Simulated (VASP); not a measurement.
All values below come from PBEsol GGA, VASP's PBE PAW potentials (set 64) (plane waves; VASP 6.6.1).

A VASP calculation is set up with these files.

### INCAR
```
! general
SYSTEM  = ZrSe2
PREC    = Accurate
ENCUT   = 400
LREAL   = .False.
LASPH   = .True.   ! aspherical one-centre terms
ICHARG  = 11   ! fixed density

! electronic loop
EDIFF   = 1E-7   ! SCF stop (eV)
NELM    = 100
ALGO    = Normal
LMAXMIX = 4

! smearing
ISMEAR  = 0   ! Gaussian
SIGMA   = 0.05   ! width (eV)

! functional
GGA     = PS   ! PBEsol

! output
LWAVE   = .False.
LCHARG  = .False.
LORBIT  = 11   ! lm-projected
```

File POSCAR:
```
ZrSe2
1
    1.8695412825    -3.2381407103     0.0000000000
    1.8695412825     3.2381407103    -0.0000000000
    0.0000000000    -0.0000000000     6.1464844437
Zr Se
1 2
Direct
  1.0000000000   1.0000000000   0.0000000000
  0.3333330000   0.6666670000   0.2576312748
  0.6666670000   0.3333330000   0.7423687252
```

### KPOINTS
```
k-points along high-symmetry lines
10
Line-mode
Reciprocal
  0.000000   0.000000   0.000000 ! GAMMA
  0.500000  -0.000000   0.000000 ! M

  0.500000  -0.000000   0.000000 ! M
  0.333333   0.333333   0.000000 ! K

  0.333333   0.333333   0.000000 ! K
  0.000000   0.000000   0.000000 ! GAMMA

  0.000000   0.000000   0.000000 ! GAMMA
  0.000000   0.000000   0.500000 ! A

  0.000000   0.000000   0.500000 ! A
  0.500000  -0.000000   0.500000 ! L

  0.500000  -0.000000   0.500000 ! L
  0.333333   0.333333   0.500000 ! H

  0.333333   0.333333   0.500000 ! H
  0.000000   0.000000   0.500000 ! A

  0.500000  -0.000000   0.500000 ! L
  0.500000  -0.000000   0.000000 ! M

  0.333333   0.333333   0.500000 ! H
  0.333333   0.333333   0.000000 ! K
```

POTCAR, in this order: Zr_sv Se (PBE.64 set). Program: vasp_std. Read from the step before: CHGCAR.

Output

OSZICAR:
```
       N       E                     dE             d eps       ncg     rms          rms(c)
DAV:   1     0.145221947457E+03    0.14522E+03   -0.10526E+04  2912   0.113E+03
DAV:   2    -0.122913831551E+02   -0.15751E+03   -0.15599E+03  3912   0.279E+02
DAV:   3    -0.198617587575E+02   -0.75704E+01   -0.74649E+01  4880   0.555E+01
DAV:   4    -0.200210714166E+02   -0.15931E+00   -0.15852E+00  3824   0.715E+00
DAV:   5    -0.200246436257E+02   -0.35722E-02   -0.35720E-02  4376   0.805E-01
DAV:   6    -0.200246742907E+02   -0.30665E-04   -0.30665E-04  3832   0.886E-02
DAV:   7    -0.200246749312E+02   -0.64053E-06   -0.64043E-06  4488   0.921E-03
DAV:   8    -0.200246749375E+02   -0.62767E-08   -0.60496E-08  3320   0.113E-03
   1 F= -.20024675E+02 E0= -.20024247E+02  d E =-.855101E-03
```

**OUTCAR**
```
 val. band max:        4.5716245348   @ k =   0.0000   0.0000   0.0000

 cond. band min:       4.6907691350   @ k =   0.5000   0.0000   0.5000



 k-point     1 :       0.0000    0.0000    0.0000
  band No.  band energies     occupation
      1     -44.7654      2.00000
      2     -22.8634      2.00000
      3     -22.7369      2.00000
      4     -22.7368      2.00000
      5      -8.8342      2.00000
      6      -7.5049      2.00000
      7      -0.4117      2.00000
      8       1.8909      2.00000
      9       1.8909      2.00000
     10       4.5534      1.98481
     11       4.5716      1.94435
     12       4.5716      1.94432
     13       5.5858      0.00000
     14       5.5858      0.00000
     15       5.9148      0.00000
     16       8.7893      0.00000

 k-point     2 :       0.0556    0.0000    0.0000
  band No.  band energies     occupation
      1     -44.7650      2.00000
      2     -22.8619      2.00000
      3     -22.7437      2.00000
      4     -22.7384      2.00000
      5      -8.8041      2.00000
      6      -7.5071      2.00000
      7      -0.3662      2.00000
      8       1.8347      2.00000
      9       1.9079      2.00000
     10       4.2407      2.00000
     11       4.4195      2.00000
     12       4.5526      1.98576
     13       5.6458      0.00000
     14       5.7398      0.00000
     15       5.9776      0.00000
     16       8.6062      0.00000

 k-point     3 :       0.1111    0.0000    0.0000
  band No.  band energies     occupation
      1     -44.7637      2.00000
      2     -22.8574      2.00000
      3     -22.7629      2.00000
      4     -22.7425      2.00000
      5      -8.7158      2.00000
      6      -7.5133      2.00000
      7      -0.2322      2.00000
      8       1.6931      2.00000
      9       1.9548      2.00000
     10       3.5589      2.00000
     11       4.1182      2.00000
     12       4.5029      1.99989
     13       5.6125      0.00000
     14       6.0414      0.00000
...
```

The density is held fixed in this step, so its total energy and stress have no physical meaning. Without a dispersion term in the relaxation, distances and binding between the weakly bound layers, chains or molecules are unreliable, and so is what depends on them.

The compound is ZrSe2 in the 1T layered structure. It was relaxed first.
